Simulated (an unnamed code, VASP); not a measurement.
## Nb2NF2 in VASP and in the unnamed code

```xyz
5
Lattice="3.3817 0.0000 0.0000 -1.6908 2.9286 0.0000 0.0000 0.0000 34.0000" Properties=species:S:1:pos:R:3 pbc="T T T"
Nb    0.0000    1.9524   17.9515
Nb    1.6908    0.9762   16.0485
N     0.0000    0.0000   17.0000
F     1.6908    0.9762   19.2312
F     0.0000    1.9524   14.7688
```

Change from the starting cell: biaxial strain +0.040, atoms relaxed.

Alike in both runs: functional PBE; dispersion D3(BJ); k mesh 12 × 12 × 1; occupations gaussian, width 0.1 eV; no spin polarisation.

The unnamed code relaxed the structure, and its values are those at the end. VASP's run is a single point on that final structure, the one shown.

|  | VASP | unnamed code |
| --- | --- | --- |
| version | VASP 6.6.1 | unnamed code |
| potentials or method | VASP PAW PBE potentials, release 64 (Nb_sv, N, F) | scalar-relativistic, plane waves, PAW |
| plane-wave cutoff (eV) | 520 | 420 |
| valence electrons in the cell | 45 | 45 |

|  | VASP | unnamed code | unnamed code less VASP |
| --- | --- | --- | --- |
| gap on the k mesh at the Fermi level (eV) | none | none | - |
| rms of the force components (eV/Å) | 0.008 | 0.001 | -0.0069 |
| work function, face that differs most (eV) | 4.08 | 4.05 | -0.024 |

A gap of «none» marks a metal or a gap that the smearing closes. The functional is the same, so the differences come from potentials, cutoffs and numerics. The unnamed code warned: «stress_scf_threshold_loose».

Caveats: an odd number of electrons without spin polarisation forces a metal; a magnetic or distorted state may lie lower.
